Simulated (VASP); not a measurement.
A convergence study with VASP on MoS₂ (2H layered): one setting is varied, all else stays as given below, so the limit is that of these other settings. ε∞ is the independent-particle value.

```yaml
crystal:
  lattice:
    - [1.58000, -2.73664, 0.00000]
    - [1.58000, 2.73664, 0.00000]
    - [0.00000, 0.00000, 12.30000]
  atoms:
    - { symbol: Mo, position: [0.33333, 0.66667, 0.25000] }
    - { symbol: Mo, position: [0.66667, 0.33333, 0.75000] }
    - { symbol: S, position: [0.33333, 0.66667, 0.87900] }
    - { symbol: S, position: [0.66667, 0.33333, 0.37900] }
    - { symbol: S, position: [0.66667, 0.33333, 0.12100] }
    - { symbol: S, position: [0.33333, 0.66667, 0.62100] }
```

Computed with LDA (Ceperley-Alder, Perdew-Zunger), VASP's LDA PAW potentials (set 64) (plane waves; VASP). The tightest run used: 550 eV cut-off, 7×7×2 Γ-centred mesh, Gaussian smearing of 0.050 eV, potentials Mo_sv S.

```tsv
setting	mean ε∞	bands
NBANDS = 27	4.21	27
NBANDS = 28	6.74	28
NBANDS = 30	9.49	30
NBANDS = 34	12.67	34
```

Task: These are the cheaper rows. Estimate the results at NBANDS = 154, and how far the last row shown lies from them.

Result: 
| quantity | tightest run | last row shown is off by |
|---|---|---|
| mean ε∞ | 14.46 | -1.78 |

The compound is MoS2 in the 2H layered structure. The cell was not relaxed at this level.
